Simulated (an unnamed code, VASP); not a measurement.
**GaAs: VASP beside the unnamed code**

Wanted: the spread between two codes on one cell, functional and k mesh. The cell is taken from a series of runs on this material, whose earlier steps may have relaxed, scaled, displaced or heated it; both programs get it as it stands.

Calculated with the unnamed code; plane waves, with VASP 6.6.1 beside it; LDA.

## 1. Set-up

Symmetry: F-43m, No. 216, cubic system. Conventional cell: a = 5.603 Å, b = 5.603 Å, c = 5.603 Å, α = 90.00°, β = 90.00°, γ = 90.00°. Nearest to Ga lie 4 As at 2.43 Å. Nearest to As lie 4 Ga at 2.43 Å. Farther neighbours are not listed.

Structure file:

```cif
data_structure
_symmetry_space_group_name_H-M 'P 1'
_symmetry_Int_Tables_number 1
_cell_length_a 5.6028
_cell_length_b 5.6028
_cell_length_c 5.6028
_cell_angle_alpha 90.000
_cell_angle_beta 90.000
_cell_angle_gamma 90.000
_cell_volume 175.88
loop_
_atom_site_label
_atom_site_type_symbol
_atom_site_fract_x
_atom_site_fract_y
_atom_site_fract_z
_atom_site_occupancy
Ga1 Ga 0.00000 0.00000 0.00000 1
Ga2 Ga 0.50000 0.50000 0.00000 1
Ga3 Ga 0.50000 0.00000 0.50000 1
Ga4 Ga 0.00000 0.50000 0.50000 1
As5 As 0.25000 0.25000 0.25000 1
As6 As 0.75000 0.75000 0.25000 1
As7 As 0.75000 0.25000 0.75000 1
As8 As 0.25000 0.75000 0.75000 1
```

## 2. The unnamed code: zone-centre phonons, LDA

The unnamed code runs on its PAW soft_1 files.

Second derivatives magnify differences that forces hide, and they need a tight electronic threshold.

Contents of input.yaml:

```yaml
crystal:
  lattice:
    - [5.6028064624, 0.0, 0.0]
    - [0.0, 5.6028064624, 0.0]
    - [0.0, 0.0, 5.6028064624]
  atoms:
    - { symbol: Ga, position: [0.0, 0.0, 0.0] }
    - { symbol: Ga, position: [0.5, 0.5, 0.0] }
    - { symbol: Ga, position: [0.5, 0.0, 0.5] }
    - { symbol: Ga, position: [0.0, 0.5, 0.5] }
    - { symbol: As, position: [0.25, 0.25, 0.25] }
    - { symbol: As, position: [0.75, 0.75, 0.25] }
    - { symbol: As, position: [0.75, 0.25, 0.75] }
    - { symbol: As, position: [0.25, 0.75, 0.75] }
kpoints:
  mp_grid: { grid: [6, 6, 6] }
hamiltonian:
  xc: lda
  pseudopotentials: { kind: paw, paw: { folder: soft_1 }, xc_functional: pbe }
scf:
  occupations: { method: fixed }
output:
  eigenvalues: true
phonons:
  method: dfpt
  dielectric: true
  rigid_motions: translations
```

On the command line:

```bash
dft run input.yaml --threads 8 --pin off --max-ram 16384MiB --backend cpu --events-out ev --progress --plain --runs-dir out
```

Numbers of over 12 decimals in the logs are rounded to 6 here.

Log:

```text
Engine: dft, aarch64-unknown-linux-gnu
Pseudopotentials: kind: paw
Pseudopotential: Ga, paw, valence charge 13, recommended cutoff 420 eV (normal), soft_1/Ga.paw
Pseudopotential: As, paw, valence charge 15, recommended cutoff 420 eV (normal), soft_1/As.paw
Functional definition: SPW92
  exchange = slater_x
  correlation = pw_c
Crystal: 8 atoms, lattice volume = 175.880 Å³
Basis set: ecut = 420 eV, 3407 PW (Γ), exchange–correlation on 80×80×80 points (8 copies of the dense FFT grid, shifted against one another)
Bands: 68, of which v1, the nominal top of the filled ones, is band 56 counted from 1 (55 counted from 0)
Symmetry: 96 space group operations
k-points: 68 of 216 (irreducible under 2 space group operations, time reversal used)
Non-local potential: Ga, projectors of the file, l = 0: 2, l = 1: 2, l = 2: 3, l = 3: 1
Non-local potential: As, projectors of the file, l = 0: 2, l = 1: 2, l = 2: 3, l = 3: 1
PAW form: soft (Blöchl's): semilocal exchange-correlation on the pseudo side does not see the compensation charge
PAW frozen core: Ga, regenerated for the run's functional, and the local potential with it (the file was generated under x = pbe(κ = 0.804, μ = 0.219515), c = pbe(β = 0.066725))
PAW frozen core: As, regenerated for the run's functional, and the local potential with it (the file was generated under x = pbe(κ = 0.804, μ = 0.219515), c = pbe(β = 0.066725))
PAW one-centre angular grid: Ga, 590 points (default); XC on 64 Gauss nodes
PAW one-centre angular grid: As, 590 points (default); XC on 64 Gauss nodes
Initial density: superposition of atomic densities (chi_scale 0.1, normalization cell, long waves kept (reshape's long-wave potential 0.00 eV rms))
Initial wavefunctions: pseudopotential atomic-orbital guess
Functional: x = slater, c = lda
SCF iter   1: F=—  HF=-33925.843860 eV  |F-HF|=—  |Δ(HF+E_count)|=         —  Δρ=4.25e-2  dr2=2.01e0  ethr=3.10e-3  ⟨swp⟩=4.9  Hψ=14770  notcnv=0  defer=601
preconditioner: auto → Resta (q_TF=auto, 2.531 Å⁻¹)  ε∞=3.5  [insulator: Δε(μ)=0.566 eV  Ē_g=15.046 eV  n_scr=56 (ndim 8)  ℏωp=23.8 eV  f_vac=0.000  ε∞_Penn≈3.5]
SCF iter   2: F=—  HF=-33925.457443 eV  |F-HF|=—  |Δ(HF+E_count)|=   3.86e-1  Δρ=2.32e-2  dr2=6.97e-1  ethr=1.79e-3  ⟨swp⟩=2.0  Hψ=5561  notcnv=0  defer=627
SCF iter   3: F=—  HF=-33925.232556 eV  |F-HF|=—  |Δ(HF+E_count)|=   2.25e-1  Δρ=2.32e-3  dr2=1.26e-2  ethr=6.22e-4  ⟨swp⟩=2.0  Hψ=5488  notcnv=0  defer=579
SCF iter   4: F=—  HF=-33925.227443 eV  |F-HF|=—  |Δ(HF+E_count)|=   5.11e-3  Δρ=1.94e-3  dr2=4.42e-3  ethr=1.12e-5  ⟨swp⟩=3.0  Hψ=6942  notcnv=0  defer=648
SCF iter   5: F=—  HF=-33925.227584 eV  |F-HF|=—  |Δ(HF+E_count)|=   1.41e-4  Δρ=8.55e-4  dr2=8.73e-4  ethr=3.95e-6  ⟨swp⟩=2.0  Hψ=6787  notcnv=0  defer=648
SCF iter   6: F=—  HF=-33925.227539 eV  |F-HF|=—  |Δ(HF+E_count)|=   4.50e-5  Δρ=2.08e-4  dr2=5.54e-5  ethr=7.79e-7  ⟨swp⟩=2.2  Hψ=7466  notcnv=0  defer=608
SCF iter   7: F=—  HF=-33925.227506 eV  |F-HF|=—  |Δ(HF+E_count)|=   3.27e-5  Δρ=2.63e-5  dr2=1.64e-6  ethr=4.95e-8  ⟨swp⟩=2.0  Hψ=7969  notcnv=0  defer=453
SCF iter   8: F=—  HF=-33925.227505 eV  |F-HF|=—  |Δ(HF+E_count)|=   1.10e-6  Δρ=8.18e-6  dr2=8.52e-8  ethr=1.46e-9  ⟨swp⟩=2.0  Hψ=8225  notcnv=0  defer=453
SCF iter   9: F=—  HF=-33925.227505 eV  |F-HF|=—  |Δ(HF+E_count)|=   1.23e-7  Δρ=8.48e-7  dr2=1.48e-9  ethr=7.60e-11  ⟨swp⟩=2.1  Hψ=7142  notcnv=0  defer=453
SCF iter  10: F=—  HF=-33925.227505 eV  |F-HF|=—  |Δ(HF+E_count)|=   1.35e-9  Δρ=2.63e-7  dr2=1.65e-10  ethr=1.33e-12  ⟨swp⟩=2.0  Hψ=7619  notcnv=0  defer=453
SCF iter  11: F=-33925.227505 eV  HF=-33925.227505 eV  |F-HF|=1.46e-11  |Δ(HF+E_count)|=  2.91e-11  Δρ=6.93e-8  dr2=5.77e-12  ethr=1.00e-12  ⟨swp⟩=11.8  Hψ=27988  notcnv=0
SCF 1 converged in 11 iterations: F = -33925.227505 eV  dr2 = 5.77e-12
  greatest PAW one-centre occupation: 0.999 electrons in one spin orbital (limit 2), on the As atom at site 7 (counted from 0), in its partial waves of l = 2
DFPT response loops at Γ: preconditioner auto → Resta (q_TF=auto, 2.531 Å⁻¹)  ε∞=11.0 (no band partly filled); β = 1.00, the filter's whole step (`scf.mixing.beta` (0.50) is not read by the response loops at its default; to damp them type it under 1.00, their step now; it binds the ground state too); Broyden in place of MSR1
── the response to a field inside a basis, on 10×10×10 k-points: an SCF that follows is theirs, and a resumed run solves both again ──
Bands: 57, of which v1, the nominal top of the filled ones, is band 56 counted from 1 (55 counted from 0)
k-points: 35
Initial density: handed on by an earlier stage of this run
Initial wavefunctions: pseudopotential atomic-orbital guess (no wavefunctions were taken with the density)
Eigensolver: Dense (35 Hₖ)
SCF iter   1: F=—  HF=-33924.838691 eV  |F-HF|=—  |Δ(HF+E_count)|=         —  Δρ=5.44e-4  dr2=2.01e-4  ethr=1.00e-1
preconditioner: auto → Resta (q_TF=auto, 2.531 Å⁻¹)  ε∞=4.5  [insulator: Δε(μ)=0.551 eV  Ē_g=12.626 eV  n_scr=56 (ndim 8)  ℏωp=23.8 eV  f_vac=0.065  ε∞_Penn≈4.5]
SCF iter   2: F=—  HF=-33924.838547 eV  |F-HF|=—  |Δ(HF+E_count)|=   1.44e-4  Δρ=2.72e-4  dr2=4.91e-5  ethr=1.80e-7
SCF iter   3: F=—  HF=-33924.838553 eV  |F-HF|=—  |Δ(HF+E_count)|=   5.97e-6  Δρ=1.49e-4  dr2=1.78e-5  ethr=4.39e-8
SCF iter   4: F=—  HF=-33924.838558 eV  |F-HF|=—  |Δ(HF+E_count)|=   5.12e-6  Δρ=2.29e-5  dr2=1.10e-6  ethr=1.59e-8
SCF iter   5: F=—  HF=-33924.838558 eV  |F-HF|=—  |Δ(HF+E_count)|=   2.10e-7  Δρ=9.66e-6  dr2=2.01e-7  ethr=9.82e-10
SCF iter   6: F=-33924.838558 eV  HF=-33924.838558 eV  |F-HF|=1.29e-9  |Δ(HF+E_count)|=   4.12e-8  Δρ=1.58e-6  dr2=6.11e-9  ethr=1.79e-10
SCF 1 converged in 6 iterations: F = -33924.838558 eV  dr2 = 6.11e-9
DFPT response loops at Γ: preconditioner auto → Resta (q_TF=auto, 2.531 Å⁻¹)  ε∞=10.4 (no band partly filled); β = 1.00, the filter's whole step (`scf.mixing.beta` (0.50) is not read by the response loops at its default; to damp them type it under 1.00, their step now; it binds the ground state too); Broyden in place of MSR1
WARN: field response: inside a basis, on 10×10×10 points, no mesh in reach settles it: take ε∞, Z* and everything formed from them with what they may err, as stated (eps_inf_uncertainty, zstar_uncertainty_e), and compare with field_mesh: kpoints on a denser kpoints.mp_grid
WARN: field response: ε∞ stands inside a basis, on 10×10×10 points; the force constants stand on the 6×6×6 k-mesh, whose period is 7.30 times the interband length at k = (0.0000, 0.0000, 0.0000), direct gap 0.492 eV, under 14: take them and everything formed from them as unconverged, and compare with a denser kpoints.mp_grid
SCF converged after 11 iterations
Free energy (F): -33925.227505 eV
Harris-Foulkes:  -33925.227505 eV  (|F-HF|=1.46e-11)
Internal energy: -33925.227505 eV  (E = F + TS)
E sigma→0 (E₀):  -33925.227505 eV
Fermi energy:    7.975818 eV
--- Per-component energies (eV) ---
  E_band       = -1289.832794
  E_kinetic    = 845.378141
  E_local      = -14510.688837  (includes V_loc(G=0)·N_el)
  E_nonlocal   = -1924.344413
  E_hartree    = 8467.870399
  E_xc         = -535.591857
  E_vxc        = -524.803297  (∫ρ·V_xc dr)
  E_paw        = -15390.097317  (= ΣΔE_a)
  E_vpaw       = -2111.114213  (= ΣTr[D̂ρ^β])
  E_aug_tail   = -0.000885  (compensation charges beyond the density's cutoff)
  E_ewald      = -10892.967579
  E_core_change = 15.214842  (= ΣΔE_core)
  E_smearing   = -0.000000  (= −TS)
  E_closure    = -0.000000  (closes the sum)
  Σ components = -33925.227505   (vs F -33925.227505, Δ=0.00e0)
--- Band table (eV; the first three rows and the last of 68) ---
  k-point 0: bands = [... 52 lower, 5.1958, 7.9758, 7.9758, 7.9758, 8.4680, 9.2786, 9.2786, 9.2786, ... 8 higher]
  k-point 1: bands = [... 52 lower, 5.3142, 6.6777, 7.6255, 7.6255, 9.2459, 9.7335, 9.8209, 9.8209, ... 8 higher]
  k-point 2: bands = [... 52 lower, 5.6620, 5.6620, 6.9167, 6.9167, 9.4189, 10.4379, 10.5225, 11.0616, ... 8 higher]
  k-point 67: bands = [... 52 lower, 6.7904, 6.7904, 6.7904, 6.7904, 8.9025, 8.9025, 8.9025, 8.9025, ... 8 higher]
--- Phonons (Γ-DFPT): 2 representative perturbations + reference, on 68 of 216 k-points (Σ response iterations 7) ---
  k mesh reduced under 2 symmetry operations, with k and −k counted as one. Each operation leaves every solved perturbation unchanged. A smaller set is not considered because the run solves the response to a homogeneous field
  ASR residual: 6.842e-5 → 0.000e0 eV/Å²; symmetrization residual: 2.716e-5 eV/Å²
  ASR residual per site (eV/Å²): 6.84e-5 6.84e-5 6.84e-5 6.84e-5 6.72e-6 6.72e-6 6.72e-6 6.72e-6
  Γ frequencies (cm⁻¹): 0.00 0.00 0.00 75.29 75.29 75.29 75.29 75.29 75.29 220.95 220.95 220.95 236.16 236.16 236.16 253.65 253.65 253.65 253.65 253.65 253.65 268.86 268.86 268.86
  ε∞ (high-frequency dielectric tensor):
       14.786459     0.000000    -0.000000
        0.000000    14.786459    -0.000000
       -0.000000    -0.000000    14.786459
  ε⁰ (static dielectric tensor: ions relaxed, cell fixed):
       16.669404    -0.000000    -0.000000
       -0.000000    16.669404    -0.000000
       -0.000000    -0.000000    16.669404
  ε⁰ − ε∞ (ionic part):
        1.882945    -0.000000     0.000000
       -0.000000     1.882945    -0.000000
        0.000000    -0.000000     1.882945
  softest optical mode at Γ: 75.29 cm⁻¹; the repairs (sum rule, projections) moved no ω² at Γ by more than (1.68 cm⁻¹)²
  Born effective charges Z* (e; rows j = field, columns β = displacement):
    site 0:
         2.09578   -0.00000    0.00000
         0.00000    2.09578   -0.00000
         0.00000   -0.00000    2.09578
    site 1:
         2.09578   -0.00000    0.00000
         0.00000    2.09578   -0.00000
        -0.00000   -0.00000    2.09578
    site 2:
         2.09578    0.00000    0.00000
        -0.00000    2.09578   -0.00000
        -0.00000   -0.00000    2.09578
    site 3:
         2.09578   -0.00000    0.00000
         0.00000    2.09578   -0.00000
        -0.00000   -0.00000    2.09578
    site 4:
        -2.09578    0.00000   -0.00000
        -0.00000   -2.09578    0.00000
        -0.00000    0.00000   -2.09578
    site 5:
[...]
site 6:
[...]
site 7:
[...]
Z* charge neutrality: 3.050e-1 e pre-enforcement
  solved inside a basis spanned on kpoints, on 10×10×10 k-points transformed towards the longest dipole, which do not settle them: ε∞ is read to err by 1.6e0, Z* by 8.6e-1 e (field_mesh: kpoints solves on kpoints); Z* is corrected for what the basis lacks
  optical modes at Γ without the LO–TO term, one row a degenerate level:
      ω (cm⁻¹)  modes    IR ((D/Å)²/amu)
[...]
optical modes at Γ + LO–TO along q̂ = [1.0000, 0.0000, 0.0000]:
      ω (cm⁻¹)  modes    IR ((D/Å)²/amu)
[...]
optical modes at Γ + LO–TO along q̂ = [0.0000, 1.0000, 0.0000]:
      ω (cm⁻¹)  modes    IR ((D/Å)²/amu)
[...]
268.86      2            22.4473
        285.46      1            11.2237
  optical modes at Γ + LO–TO along q̂ = [0.0000, 0.0000, 1.0000]:
      ω (cm⁻¹)  modes    IR ((D/Å)²/amu)
         75.29      6             0.0000
        220.95      3             0.0000
        236.16      3             0.0000
        253.65      6             0.0000
        268.86      2            22.4473
        285.46      1            11.2237
```

Run time: 3 min. Hardware: 8 threads of Arm Neoverse N1, shared host; peak memory 3.8 GiB.

[end of part 1 of 3]

[Lines on the potential files, build, host, timing and source positions are cut from VASP's logs without a mark.]

[Logs are printed without paths, hosts, clocks, repeated set-up lines and the standing remarks that a program may print on its own settings, such as how far it seeks lower states.]

[Hosts, paths, dates, database ids (printed as entryN), source tags and the programs' standing remarks are cut or masked in the printed files.]

[VASP runs that did not converge can be left out without a line of their own.]
